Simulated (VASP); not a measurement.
Input:

```yaml
crystal:
  lattice:
    - [1.54107, -2.70924, 0.00000]
    - [1.54107, 2.70924, 0.00000]
    - [0.00000, 0.00000, 3.55568]
  atoms:
    - { symbol: Mg, position: [0.00000, 0.00000, 0.00000] }
    - { symbol: B, position: [0.33460, 0.66540, 0.50000] }
    - { symbol: B, position: [0.66540, 0.33460, 0.50000] }
```

Level of theory: PBE GGA, VASP's PBE PAW potentials (set 64) (plane waves; VASP). Numerical set-up: 600 eV cut-off, 10×10×8 Γ-centred mesh, first-order Methfessel-Paxton smearing of 0.10 eV, potentials Mg B.

Q: Give the stress tensor in GPa (positive for a compressed cell).

A: 
```
-1.93   0.00   0.00
 0.00  -6.94   0.00
 0.00   0.00  -3.91
```
The pressure is its mean diagonal, -4.26 GPa.

The compound is MgB2 in the AlB2 type structure. This cell was strained or had an atom moved on purpose. Symmetry was kept, so distortions that lower it aren't found.
